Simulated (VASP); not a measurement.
K2S is taken in the cubic space group Fm-3m (No. 225), the anti-fluorite structure, Pearson symbol cF12. Conventional cell: a = 7.3349 Å, b = 7.3349 Å, c = 7.3349 Å, α = 90.00°, β = 90.00°, γ = 90.00°. K on 8c is coordinated by 4 S at 3.176 Å (tetrahedral). S on 4a is surrounded by 8 K at 3.176 Å (cubic). (Neighbours: up to the widest gap in distance over summed covalent radii, below 1.35, at either atom; cation-cation and far metal-metal contacts left out.)
(The calculation used a cell of 3 atoms; values per cell refer to that cell.)

These are PBEsol GGA, VASP's PBE PAW potentials (set 64) (plane waves; VASP) values and carry that method's errors. Settings: 480 eV cut-off, 6×6×6 Γ-centred mesh, Gaussian smearing of 0.050 eV, potentials K_sv S.

Each relaxation starts from this cell; other phases were not tried.

**Question.** The cell is relaxed at 1 GPa. What happens?

**Answer.** The volume per atom goes from 32.88 to 31.55 Å³ (-4.1 %), and the cell becomes a = 7.2344 Å, b = 7.2344 Å, c = 7.2344 Å, α = 90.00°, β = 90.00°, γ = 90.00°, space group Fm-3m. The gap on the mesh goes from 2.35 to 2.45 eV.

**Question.** The cell is relaxed at 20 GPa. What happens?

**Answer.** The volume per atom goes from 32.88 to 21.98 Å³ (-33.2 %), and the cell becomes a = b = c = 6.413 Å, α = β = γ = 90.00°, space group Fm-3m. The gap on the mesh goes from 2.35 to 3.11 eV.

Failed runs are left out, and for metals the shear rows, which the mesh's noise covers.

The compound is K2S in the antifluorite structure.
